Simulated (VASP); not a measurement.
Calculation: r2SCAN meta-GGA, VASP's PBE PAW potentials (set 64) (plane waves; VASP).

The input files of a VASP run:

### POSCAR
```
TiO2
1
    5.2118292463     0.0000000000     0.0000000000
    0.0000000000     3.1517364180     0.0000000000
    0.0000000000     0.0000000000     6.2274048199
Ti O
4 8
Direct
  0.7484848644   0.2500000000   0.6045910403
  0.2484848644   0.2500000000   0.8954089597
  0.2515151356   0.7500000000   0.3954089597
  0.7515151356   0.7500000000   0.1045910403
  0.6367427945   0.2500000000   0.9191200417
  0.1367427945   0.2500000000   0.5808799583
  0.3632572055   0.7500000000   0.0808799583
  0.8632572055   0.7500000000   0.4191200417
  0.5168528448   0.2500000000   0.3459707729
  0.0168528448   0.2500000000   0.1540292271
  0.4831471552   0.7500000000   0.6540292271
  0.9831471552   0.7500000000   0.8459707729
```

File KPOINTS:
```
Automatic
0
G
  4 6 4
0 0 0
```

INCAR:
```
SYSTEM = TiO2
PREC = Accurate
ENCUT = 520
EDIFF = 1E-6
NELM = 100
ALGO = Normal
LREAL = .FALSE.
LASPH = .TRUE.
ISMEAR = 0
SIGMA = 0.05
METAGGA = R2SCAN
LMIXTAU = .TRUE.
LMAXMIX = 4
LWAVE = .FALSE.
LCHARG = .FALSE.
IBRION = 2
ISIF = 3
NSW = 60
EDIFFG = -0.02
```

POTCAR, in this order: Ti_sv O (PBE.64 set). Program: vasp_std.

Question: Estimate the energy per atom (σ→0).

Answer: 
- energy per atom (σ→0): -11.379 eV/atom

**OSZICAR**
```
...
DAV:   1    -0.136551754651E+03   -0.27943E-03   -0.14298E-01  4104   0.216E+00    0.138E-01
DAV:   2    -0.136551840367E+03   -0.85716E-04   -0.51764E-03  4653   0.415E-01    0.822E-02
DAV:   3    -0.136551734402E+03    0.10597E-03   -0.46087E-04  5520   0.142E-01    0.309E-02
DAV:   4    -0.136551727905E+03    0.64967E-05   -0.14950E-04  4949   0.833E-02    0.139E-02
DAV:   5    -0.136551744565E+03   -0.16660E-04   -0.25776E-05  4709   0.370E-02    0.616E-03
DAV:   6    -0.136551743186E+03    0.13783E-05   -0.65095E-06  4402   0.154E-02    0.323E-03
DAV:   7    -0.136551743247E+03   -0.60556E-07   -0.33370E-06  3547   0.129E-02
   6 F= -.13655174E+03 E0= -.13655174E+03  d E =-.267840E-03
```

The structure was generated: TiO2 was put into the cotunnite type (Pnma), which need not be its known phase. This run relaxes it. Symmetry was kept, so distortions that lower it aren't found. The start is the result of an earlier pass.
